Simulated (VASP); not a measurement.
VASP runs on PbTiO3 (space group Pm-3m) share one base input (PBE GGA, plane waves, VASP's PBE PAW potentials (set 64)) and change the settings named in each case.

INCAR:
```
PREC = Accurate
ISMEAR = -1
LASPH = .TRUE.   ! aspherical one-centre terms
SYSTEM = PbTiO3
EDIFF = 1E-6   ! SCF stop (eV)
LREAL = .FALSE.
ISIF = 2   ! forces and stress, cell fixed
LMAXMIX = 4   ! l cut-off of mixed one-centre charges
LCHARG = .FALSE.
ALGO = Normal
SIGMA = 0.01   ! width (eV)
GGA = PE
ENCUT = 400   ! plane-wave cut-off (eV)
LWAVE = .FALSE.
NELM = 100
```

POSCAR:
```
PbTiO3
1
    4.0331230000     0.0000000000     0.0000000000
    0.0000000000     4.0331230000     0.0000000000
    0.0000000000     0.0000000000     4.0331230000
Ti Pb O
1 1 3
Direct
  0.5000000000   0.5000000000   0.5000000000
  0.0000000000   0.0000000000   0.0000000000
  0.5000000000   0.0000000000   0.5000000000
  0.0000000000   0.5000000000   0.5000000000
  0.5000000000   0.5000000000   0.0000000000
```

File KPOINTS:
```
Automatic mesh
0
Gamma
8 8 8
0 0 0
```

POTCAR, in this order: Ti_sv Pb_d O (PBE.64 set). Program: vasp_std.

```
change                                                                                                                                                  E(σ→0) (eV/atom)  pressure (GPa)  gap on the mesh (eV)
------------------------------------------------------------------------------------------------------------------------------------------------------  ----------------  --------------  --------------------
base run                                                                                                                                                         -7.5384          -12.25                  1.69
GGA removed, POTCAR Ti_sv Pb_d O (LDA.64 set)                                                                                                                    -8.3062          -22.21                  1.60
GGA_COMPAT = .FALSE., LNONCOLLINEAR = .TRUE., LSORBIT = .TRUE., MAGMOM = 0.0 0.0 0.0 0.0 0.0 0.0 0.0 0.0 0.0 0.0 0.0 0.0 0.0 0.0 0.0, program vasp_ncl           -7.5992      (withheld)            (withheld)
KPOINTS 2×2×2 Γ-centred mesh                                                                                                                                     -7.3846           -9.56                  1.32
LDAU = .TRUE., LDAUJ = 0 0 0, LDAUL = 2 -1 -1, LDAUTYPE = 2, LDAUU = 1.0 0 0                                                                                     -7.4040      (withheld)            (withheld)
```

Question: Fill in the missing entries.

Answer: 
- LDAU = .TRUE., LDAUJ = 0 0 0, LDAUL = 2 -1 -1, LDAUTYPE = 2, LDAUU = 1.0 0 0, pressure (GPa): -11.55
- LDAU = .TRUE., LDAUJ = 0 0 0, LDAUL = 2 -1 -1, LDAUTYPE = 2, LDAUU = 1.0 0 0, gap on the mesh (eV): 1.80
- GGA_COMPAT = .FALSE., LNONCOLLINEAR = .TRUE., LSORBIT = .TRUE., MAGMOM = 0.0 0.0 0.0 0.0 0.0 0.0 0.0 0.0 0.0 0.0 0.0 0.0 0.0 0.0 0.0, program vasp_ncl, pressure (GPa): -12.29
- GGA_COMPAT = .FALSE., LNONCOLLINEAR = .TRUE., LSORBIT = .TRUE., MAGMOM = 0.0 0.0 0.0 0.0 0.0 0.0 0.0 0.0 0.0 0.0 0.0 0.0 0.0 0.0 0.0, program vasp_ncl, gap on the mesh (eV): 1.66

Energies of different potentials or functionals have different zeros.  Unless said otherwise, spin-orbit coupling is left out, though it shifts the bands of the heavy elements here. At 400 eV the pressure can carry a Pulay error.

Left out are runs that ran out of time, are held back, or changed the cell or the kind of run, fixed moments of cells without a moment, rows past the twelfth, gaps on odd meshes, pressures of charged cells and columns that move by less than the noise.

The structure is the ideal cubic perovskite, the high-temperature phase of PbTiO3, with the atoms held on their symmetric sites; the ground state is tetragonal and ferroelectric. The cell was not relaxed at this level, its lattice was scaled by up to 2.5 %.
